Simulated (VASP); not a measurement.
All values below come from vdW-DF-cx, VASP's PBE PAW potentials (set 64) (plane waves; VASP).

The input files of a VASP run:

**INCAR**
```
# general
SYSTEM    =  HfS2
PREC      =  Accurate
ENCUT     =  520   # plane-wave cut-off (eV)
LREAL     =  .FALSE.
LASPH     =  .TRUE.   # aspherical one-centre terms
ICHARG    =  11   # fixed density

# electronic loop
EDIFF     =  1E-7   # SCF stop (eV)
NELM      =  100   # most electronic steps
ALGO      =  Normal   # blocked Davidson
LMAXMIX   =  6

# smearing
ISMEAR    =  0
SIGMA     =  0.05   # width (eV)

# functional
GGA       =  CX
LUSE_VDW  =  .TRUE.
AGGAC     =  0.0

# output
LWAVE     =  .FALSE.
LCHARG    =  .FALSE.
LORBIT    =  11   # lm-projected
```

POSCAR:
```
HfS2
1
    1.7994815625    -3.1167932835     0.0000000000
    1.7994815625     3.1167932835    -0.0000000000
   -0.0000000000    -0.0000000000     5.8267968248
Hf S
1 2
Direct
  1.0000000000   0.0000000000   1.0000000000
  0.3333330000   0.6666670000   0.2493960387
  0.6666670000   0.3333330000   0.7506039613
```

### KPOINTS
```
k-points along high-symmetry lines
10
Line-mode
Reciprocal
  0.000000   0.000000   0.000000 ! GAMMA
  0.500000   0.000000   0.000000 ! M

  0.500000   0.000000   0.000000 ! M
  0.333333   0.333333   0.000000 ! K

  0.333333   0.333333   0.000000 ! K
  0.000000   0.000000   0.000000 ! GAMMA

  0.000000   0.000000   0.000000 ! GAMMA
  0.000000   0.000000   0.500000 ! A

  0.000000   0.000000   0.500000 ! A
  0.500000   0.000000   0.500000 ! L

  0.500000   0.000000   0.500000 ! L
  0.333333   0.333333   0.500000 ! H

  0.333333   0.333333   0.500000 ! H
  0.000000   0.000000   0.500000 ! A

  0.500000   0.000000   0.500000 ! L
  0.500000   0.000000   0.000000 ! M

  0.333333   0.333333   0.500000 ! H
  0.333333   0.333333   0.000000 ! K
```

POTCAR, in this order: Hf_pv S (PBE.64 set). Program: vasp_std. Read from the step before: CHGCAR.

The run wrote:

**OUTCAR**
```
 ion  position               nearest neighbor table
   1  0.000  0.000  0.000-   2 2.54   3 2.54   3 2.54   2 2.54   3 2.54   2 2.54
   2  0.333  0.667  0.249-   1 2.54   1 2.54   1 2.54
   3  0.667  0.333  0.751-   1 2.54   1 2.54   1 2.54
  LATTYP: Found a hexagonal cell.
 ALAT       =     3.5989629431
 C/A-ratio  =     1.6190210672
 Subroutine PRICEL returns:
 Original cell was already a primitive cell.
 Subroutine GETGRP returns: Found 12 space group operations
The static configuration has the point symmetry D_3d.
The dynamic configuration has the point symmetry D_3d.
 Subroutine INISYM returns: Found 12 space group operations
   k-points           NKPTS =     90   k-points in BZ     NKDIM =     90   number of bands    NBANDS=     15
   number of dos      NEDOS =    301   number of ions     NIONS =      3
   total plane-waves  NPLWV =  37632
   dimension x,y,z NGX =    28 NGY =   28 NGZ =   48
   dimension x,y,z NGXF=    56 NGYF=   56 NGZF=   96
   ions per type =               1   2
   PREC   = accura    normal or accurate (medium, high low for compatibility)
   ISTART =      0    job   : 0-new  1-cont  2-samecut
   ICHARG =     11    charge: 1-file 2-atom 10-const
   ISPIN  =      1    spin polarized calculation?
   LNONCOLLINEAR =      F non collinear calculations
   LSORBIT =      F    spin-orbit coupling
...
```

**OSZICAR**
```
       N       E                     dE             d eps       ncg     rms          rms(c)
DAV:   1     0.955881910942E+02    0.95588E+02   -0.11317E+04  2724   0.131E+03
DAV:   2    -0.122432861146E+02   -0.10783E+03   -0.10580E+03  3610   0.258E+02
DAV:   3    -0.172760923617E+02   -0.50328E+01   -0.49859E+01  3631   0.491E+01
DAV:   4    -0.173511947802E+02   -0.75102E-01   -0.75069E-01  3653   0.676E+00
DAV:   5    -0.173527432790E+02   -0.15485E-02   -0.15483E-02  3827   0.886E-01
DAV:   6    -0.173527959626E+02   -0.52684E-04   -0.52682E-04  3788   0.157E-01
DAV:   7    -0.173527976169E+02   -0.16543E-05   -0.16543E-05  3933   0.236E-02
DAV:   8    -0.173527976948E+02   -0.77833E-07   -0.77846E-07  3349   0.446E-03
   1 F= -.17352798E+02 E0= -.17352798E+02  d E =-.519111E-15
```

OUTCAR:
```
 val. band max:        3.5178155627   @ k =   0.0370   0.0370   0.0000

 cond. band min:       4.4095505669   @ k =   0.5000   0.0000   0.5000



 k-point     1 :       0.0000    0.0000    0.0000
  band No.  band energies     occupation
      1     -27.2616      2.00000
      2     -27.1481      2.00000
      3     -27.1481      2.00000
      4      -9.7176      2.00000
      5      -7.9223      2.00000
      6      -1.4777      2.00000
      7       0.6955      2.00000
      8       0.6955      2.00000
      9       3.4162      2.00000
     10       3.4162      2.00000
     11       3.5084      2.00000
     12       5.4153      0.00000
     13       5.4153      0.00000
     14       5.9642      0.00000
     15       8.8138      0.00000

 k-point     2 :       0.0556    0.0000    0.0000
  band No.  band energies     occupation
      1     -27.2603      2.00000
      2     -27.1546      2.00000
      3     -27.1495      2.00000
      4      -9.6799      2.00000
      5      -7.9282      2.00000
      6      -1.4307      2.00000
      7       0.6458      2.00000
      8       0.7155      2.00000
      9       3.1492      2.00000
     10       3.3112      2.00000
     11       3.5167      2.00000
     12       5.4449      0.00000
     13       5.5372      0.00000
     14       6.0180      0.00000
     15       8.6672      0.00000

 k-point     3 :       0.1111    0.0000    0.0000
  band No.  band energies     occupation
      1     -27.2567      2.00000
      2     -27.1733      2.00000
      3     -27.1537      2.00000
      4      -9.5693      2.00000
      5      -7.9455      2.00000
      6      -1.2926      2.00000
      7       0.5216      2.00000
      8       0.7711      2.00000
      9       2.5264      2.00000
     10       3.0648      2.00000
     11       3.5004      2.00000
     12       5.4064      0.00000
     13       5.8289      0.00000
     14       6.1930      0.00000
     15       8.4514      0.00000

...
```

The density is held fixed in this step, so its total energy and stress have no physical meaning. Unless said otherwise, spin-orbit coupling is left out, though it shifts the bands of the heavy elements here.

The compound is HfS2 in the 1T layered structure. It was relaxed first.
